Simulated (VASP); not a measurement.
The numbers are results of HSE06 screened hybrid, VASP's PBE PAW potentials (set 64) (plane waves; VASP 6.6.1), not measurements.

Input for VASP

**INCAR**
```
! general
SYSTEM   = BeGa35N36
PREC     = Normal
ENCUT    = 400
LREAL    = Auto
LASPH    = T
ISYM     = 0
NELECT   = 285.0

! electronic loop
EDIFF    = 1E-5
NELM     = 50
NELMIN   = 4
ALGO     = Normal
LMAXMIX  = 4

! smearing
ISMEAR   = 0
SIGMA    = 0.05

! functional
GGA      = PE
LHFCALC  = T
AEXX     = 0.25
HFSCREEN = 0.2
PRECFOCK = Fast

! spin
ISPIN    = 2
MAGMOM   = 72*0.0139
NUPDOWN  = 1

! ions
ISIF     = 0

! output
LWAVE    = F
LCHARG   = F
LORBIT   = 10
```

### POSCAR
```
BeGa35N36
1.0
  4.8683178924  -8.4321738171   0.0000000000
  4.8683178924   8.4321738171   0.0000000000
  0.0000000000   0.0000000000  10.5562839808
Ga N Be
35 36 1
Cart
  1.6250447647  -0.9357209307   2.6398151794
  1.6316371803   0.9413054826  10.5558111796
  1.6224966511  -0.9360082418   7.9183254459
  1.6642158366   0.9395473617   5.2766899978
  3.2674549653   1.8609622478   2.6955248186
  3.2455143134   3.7370014516   0.0000036493
  3.2768470936   1.8541896927   7.8709325476
  3.2611742793   3.7081355387   5.2772611646
  4.8676531815   4.6812841966   2.6413033727
  4.8673957405   6.5578573704  10.5531262944
  4.8656929991   4.6803811141   7.9191261569
  4.8652402382   6.5581968902   5.2822050165
  3.2437616897  -3.7478249579   2.6446138065
  3.2537168015  -1.8673068185  10.5551791348
  3.2425101874  -3.7488957411   7.9163673491
  3.2651173456  -1.8387979441   5.2770859207
  4.8660496477  -0.9091468607   2.6972818001
  4.8671416464   0.9369045077  10.5509580653
  4.8637151787  -0.8972786241   7.8699240963
  6.4668734272   1.8593364226   2.6973024736
  6.4887610573   3.7362300300   0.0011307606
  6.4534755038   1.8532077315   7.8710819486
  6.4667638009   3.7060123595   5.2779482277
  4.8669388581  -6.5589663910   2.6445817428
  4.8680413851  -4.6844920704  10.5554590315
  4.8653532202  -6.5592868515   7.9148362974
  4.8655234229  -4.6850496125   5.2764033314
  6.4910575421  -3.7457978861   2.6454285679
  6.4804990876  -1.8661986724   0.0007492460
  6.4885986429  -3.7460940401   7.9159103570
  6.4613510381  -1.8361522703   5.2770681102
  8.1100767571  -0.9347404021   2.6411915341
  8.1027372377   0.9421811824   0.0005103108
  8.1074549649  -0.9349074763   7.9191973886
  8.0653574814   0.9395040575   5.2777172499
  1.6180504129  -0.9380990861   4.6244906760
  1.6318862921   0.9436037897   1.9948314441
  1.6237928032  -0.9358664573   9.9063950770
  1.6196764189   0.9348546901   7.2629240991
  3.3459468883   1.8146383984   4.6801574313
  3.2436703664   3.7365616016   1.9953308904
  3.2496427312   1.8709486761   9.8734056318
  3.2430092854   3.7486292018   7.2642821408
  4.8648399145   4.6856496586   4.6258108513
  4.8673266878   6.5582958797   1.9865420851
  4.8672801072   4.6817136025   9.9073018502
  4.8642030562   6.5579497912   7.2684159045
  3.2354133731  -3.7458349961   4.6345079034
  3.2554821242  -1.8690996260   1.9952135520
  3.2424681319  -3.7469967346   9.9068941549
  3.2404421361  -1.8750572899   7.2636773185
  4.8626656546  -0.8159683972   4.6812180191
  4.8668529094   0.9368600904   1.9684411975
  4.8669056649  -0.9301845264   9.8731019592
  4.8642528859   0.9370301943   7.1083377087
  6.3825280072   1.8124635359   4.6806397205
  6.4906052627   3.7348751551   1.9965094668
  6.4839562670   1.8703895488   9.8744901612
  6.4872573726   3.7476586468   7.2642160447
  4.8648916608  -6.5659742889   4.6342725669
  4.8678983130  -4.6844144101   1.9892863854
  4.8675122028  -6.5604868114   9.9051606748
  4.8660218004  -4.6846201332   7.2657870953
  6.4934550865  -3.7433320959   4.6340717568
  6.4788173140  -1.8664661131   1.9964438299
  6.4922710682  -3.7453721077   9.9066859142
  6.4884751789  -1.8728300476   7.2638735904
  8.1106317643  -0.9382012386   4.6256576226
  8.1024506345   0.9439015862   1.9954888398
  8.1104347683  -0.9353282949   9.9080899401
  8.1108210032   0.9354247758   7.2640269268
  4.8626970202   0.9362060370   5.2987314670
```

File KPOINTS:
```
Automatic mesh
0
Gamma
1 1 1
0 0 0
```

POTCAR, in this order: Ga N Be (PBE.64 set). Program: vasp_gam. Read from the step before: WAVECAR.

Output of the run:

### OSZICAR
```
       N       E                     dE             d eps       ncg     rms          rms(c)
DAV:   1    -0.529782886234E+03   -0.52978E+03   -0.21908E+01   738   0.123E+01    0.946E+00
DAV:   2    -0.529973544095E+03   -0.19066E+00   -0.71790E-01   909   0.150E+00    0.643E+00
DAV:   3    -0.529951023991E+03    0.22520E-01   -0.44657E-02   846   0.500E-01    0.378E+00
DAV:   4    -0.529974504433E+03   -0.23480E-01   -0.72259E-02   846   0.418E-01    0.218E+00
DAV:   5    -0.529970383347E+03    0.41211E-02   -0.15280E-02   837   0.249E-01    0.121E+00
DAV:   6    -0.529967982326E+03    0.24010E-02   -0.40744E-03   873   0.145E-01    0.682E-01
DAV:   7    -0.529967484180E+03    0.49815E-03   -0.34809E-03   828   0.106E-01    0.374E-01
DAV:   8    -0.529967479258E+03    0.49218E-05   -0.17602E-03   864   0.631E-02    0.218E-01
DAV:   9    -0.529967691333E+03   -0.21208E-03   -0.18980E-03   819   0.558E-02    0.130E-01
DAV:  10    -0.529967966232E+03   -0.27490E-03   -0.17480E-03   837   0.529E-02    0.856E-02
DAV:  11    -0.529968339953E+03   -0.37372E-03   -0.21710E-03   810   0.504E-02    0.684E-02
DAV:  12    -0.529968861950E+03   -0.52200E-03   -0.29807E-03   846   0.492E-02    0.656E-02
DAV:  13    -0.529969707653E+03   -0.84570E-03   -0.49575E-03   810   0.584E-02    0.748E-02
DAV:  14    -0.529971224269E+03   -0.15166E-02   -0.90003E-03   846   0.738E-02    0.942E-02
DAV:  15    -0.529974067165E+03   -0.28429E-02   -0.16891E-02   837   0.961E-02    0.128E-01
DAV:  16    -0.529979300927E+03   -0.52338E-02   -0.30850E-02   828   0.127E-01    0.178E-01
DAV:  17    -0.529988247964E+03   -0.89470E-02   -0.51738E-02   837   0.165E-01    0.247E-01
DAV:  18    -0.530001560530E+03   -0.13313E-01   -0.74647E-02   819   0.201E-01    0.331E-01
DAV:  19    -0.530017694260E+03   -0.16134E-01   -0.87242E-02   819   0.221E-01    0.413E-01
DAV:  20    -0.530032854949E+03   -0.15161E-01   -0.80013E-02   819   0.215E-01    0.466E-01
DAV:  21    -0.530043695603E+03   -0.10841E-01   -0.58118E-02   819   0.186E-01    0.471E-01
DAV:  22    -0.530049601184E+03   -0.59056E-02   -0.34624E-02   828   0.148E-01    0.430E-01
DAV:  23    -0.530052014083E+03   -0.24129E-02   -0.17615E-02   828   0.113E-01    0.359E-01
DAV:  24    -0.530052659314E+03   -0.64523E-03   -0.78793E-03   873   0.843E-02    0.278E-01
DAV:  25    -0.530052656501E+03    0.28127E-05   -0.31461E-03   873   0.614E-02    0.202E-01
DAV:  26    -0.530052521812E+03    0.13469E-03   -0.11487E-03   891   0.437E-02    0.138E-01
DAV:  27    -0.530052420496E+03    0.10132E-03   -0.40027E-04   855   0.302E-02    0.889E-02
DAV:  28    -0.530052373314E+03    0.47181E-04   -0.15518E-04   765   0.204E-02    0.533E-02
DAV:  29    -0.530052361400E+03    0.11915E-04   -0.84377E-05   549   0.139E-02    0.295E-02
DAV:  30    -0.530052365764E+03   -0.43648E-05   -0.66537E-05   459   0.103E-02
   1 F= -.53005237E+03 E0= -.53005237E+03  d E =-.238325E-09  mag=     1.0000
```

**OUTCAR**
```
------------------------ aborting loop because EDIFF is reached ----------------------------------------
  volume of cell :      866.68
      direct lattice vectors                 reciprocal lattice vectors
     4.868317892 -8.432173817  0.000000000     0.102704879 -0.059296690  0.000000000
     4.868317892  8.432173817  0.000000000     0.102704879  0.059296690  0.000000000
     0.000000000  0.000000000 10.556283981     0.000000000  0.000000000  0.094730305
  FREE ENERGIE OF THE ION-ELECTRON SYSTEM (eV)
  ---------------------------------------------------
  free  energy   TOTEN  =      -530.0523657644 eV

  energy  without entropy=     -530.0523657642  energy(sigma->0) =     -530.05236576

  exchange ACFDT corr.  =         0.00000000  see jH, gK, PRB 81, 115126

 total charge

# of ion       s       p       d       tot
------------------------------------------
    1        1.007   1.381   0.371   2.759
    2        1.004   1.369   0.367   2.741
    3        1.007   1.383   0.372   2.762
    4        1.005   1.359   0.359   2.724
    5        1.006   1.361   0.360   2.727
    6        1.004   1.369   0.368   2.741
    7        1.006   1.363   0.362   2.731
    8        1.005   1.358   0.359   2.722
    9        1.007   1.381   0.371   2.759
   10        1.005   1.379   0.373   2.757
   11        1.007   1.382   0.372   2.762
   12        1.006   1.377   0.369   2.752
   13        1.006   1.376   0.369   2.751
   14        1.004   1.369   0.367   2.741
   15        1.006   1.376   0.370   2.752
   16        1.005   1.359   0.359   2.723
   17        1.006   1.362   0.360   2.728
   18        1.010   1.388   0.374   2.772
   19        1.006   1.362   0.362   2.730
   20        1.006   1.362   0.360   2.728
   21        1.004   1.369   0.367   2.741
   22        1.006   1.362   0.362   2.730
   23        1.005   1.358   0.359   2.722
   24        1.006   1.376   0.369   2.751
   25        1.006   1.379   0.372   2.757
   26        1.006   1.377   0.370   2.752
   27        1.007   1.377   0.368   2.752
   28        1.006   1.376   0.369   2.751
   29        1.004   1.369   0.367   2.741
   30        1.006   1.376   0.370   2.752
   31        1.005   1.358   0.359   2.722
   32        1.007   1.381   0.371   2.759
   33        1.004   1.369   0.367   2.741
   34        1.007   1.382   0.372   2.762
   35        1.005   1.359   0.359   2.722
   36        1.231   2.433   0.000   3.664
   37        1.230   2.428   0.000   3.659
   38        1.229   2.438   0.000   3.667
   39        1.231   2.434   0.000   3.665
   40        1.238   2.401   0.000   3.639
   41        1.231   2.428   0.000   3.659
   42        1.230   2.430   0.000   3.660
   43        1.231   2.434   0.000   3.665
   44        1.231   2.433   0.000   3.664
   45        1.230   2.434   0.000   3.664
   46        1.229   2.438   0.000   3.667
   47        1.230   2.435   0.000   3.665
   48        1.233   2.416   0.000   3.649
   49        1.230   2.428   0.000   3.659
   50        1.229   2.435   0.000   3.664
   51        1.231   2.435   0.000   3.665
   52        1.238   2.400   0.000   3.638
   53        1.231   2.435   0.000   3.666
   54        1.230   2.431   0.000   3.661
   55        1.237   2.414   0.000   3.651
   56        1.238   2.401   0.000   3.639
   57        1.230   2.428   0.000   3.659
   58        1.230   2.431   0.000   3.661
   59        1.231   2.434   0.000   3.665
   60        1.233   2.416   0.000   3.649
   61        1.229   2.436   0.000   3.666
   62        1.229   2.435   0.000   3.664
   63        1.229   2.438   0.000   3.667
   64        1.233   2.416   0.000   3.649
   65        1.230   2.428   0.000   3.659
   66        1.229   2.435   0.000   3.664
   67        1.231   2.434   0.000   3.665
   68        1.231   2.433   0.000   3.664
   69        1.230   2.429   0.000   3.659
   70        1.229   2.438   0.000   3.667
   71        1.231   2.435   0.000   3.665
   72        0.357   0.605   0.000   0.962
--------------------------------------------------
tot         79.882 136.023  12.830 228.735

 magnetization (x)

# of ion       s       p       d       tot
------------------------------------------
    1       -0.002  -0.003   0.003  -0.001
    2       -0.001  -0.001   0.002  -0.001
    3       -0.001  -0.002   0.003  -0.000
    4       -0.003  -0.004   0.006  -0.001
    5       -0.003  -0.004   0.004  -0.002
    6       -0.001  -0.001   0.002  -0.000
    7       -0.002  -0.002   0.005   0.001
    8       -0.004  -0.002   0.008   0.001
    9       -0.002  -0.003   0.003  -0.001
   10       -0.001  -0.001   0.001  -0.000
   11       -0.002  -0.002   0.003  -0.000
   12       -0.003  -0.001   0.006   0.002
   13       -0.001  -0.002   0.003  -0.001
...
```
(Selected blocks of OUTCAR.)

The cell is charged, with a uniform compensating background. The supercell is sampled at Γ alone, which is coarse: total energies, pressure and levels can be off, energies of defects by several tenths of an eV.

The cell is a supercell with a defect, built from GaN (wurtzite): Be_Ga, charge +2. Be on a Ga site is an acceptor, so this positive charge is made by taking electrons out of the valence band: the holes are spread over many N atoms, and the run doesn't show a charge state bound at the defect. The cell's shape comes from a PBE relaxation.
